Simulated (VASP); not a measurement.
All values below come from PBEsol GGA, VASP's PBE PAW potentials (set 64) (plane waves; VASP 6.6.1).

VASP input:

INCAR:
```
ALGO  =  Normal
EDIFF  =  1E-6
ENCUT  =  300
GGA  =  PS
ISIF  =  2
ISMEAR  =  -1
LASPH  =  .TRUE.
LCHARG  =  .FALSE.
LREAL  =  .FALSE.
LWAVE  =  .FALSE.
NELM  =  100
PREC  =  Accurate
SIGMA  =  0.05
SYSTEM  =  K2S
```

File KPOINTS:
```
Automatic mesh
0
Gamma
6 6 6
0 0 0
```

POSCAR:
```
K2S
5.2841980
  0.0000000000   0.7071067360   0.7071067360
  0.7071067360   0.0000000000   0.7071067360
  0.7071067360   0.7071067360   0.0000000000
K S
2 1
direct
  0.2500000000   0.2500000000   0.2500000000
  0.7500000000   0.7500000000   0.7500000000
  0.0000000000   0.0000000000   0.0000000000
```

POTCAR, in this order: K_sv S (PBE.64 set). Program: vasp_std.

At this cut-off the stress carries a Pulay error, which pulls relaxed volumes low.

Predict the energy per atom (σ→0), pressure, band gap (on the k-mesh).

The energy per atom (σ→0) is -3.284 eV/atom and the band gap (on the k-mesh) is 2.22 eV. The pressure is -1.11 GPa.

**OSZICAR**
```
...
DAV:   8    -0.985814633718E+01   -0.10700E-01   -0.22193E-01   568   0.209E+00    0.756E-01
DAV:   9    -0.984865801187E+01    0.94883E-02   -0.69583E-02   704   0.849E-01    0.479E-01
DAV:  10    -0.985264288881E+01   -0.39849E-02   -0.62806E-03   552   0.377E-01    0.102E-01
DAV:  11    -0.985262755326E+01    0.15336E-04   -0.15262E-03   768   0.132E-01    0.751E-02
DAV:  12    -0.985286099956E+01   -0.23345E-03   -0.78821E-04   544   0.105E-01    0.388E-02
DAV:  13    -0.985285557224E+01    0.54273E-05   -0.73628E-05   720   0.312E-02    0.349E-03
DAV:  14    -0.985285646146E+01   -0.88922E-06   -0.46013E-06   488   0.870E-03
   1 F= -.98528565E+01 E0= -.98528565E+01  d E =-.104468E-09
```

The structure is a typed K2S crystal (Fm-3m). The cell was not relaxed at this level. The run is one of a series of settings (GGA = PS against the base run), some of them coarse on purpose.
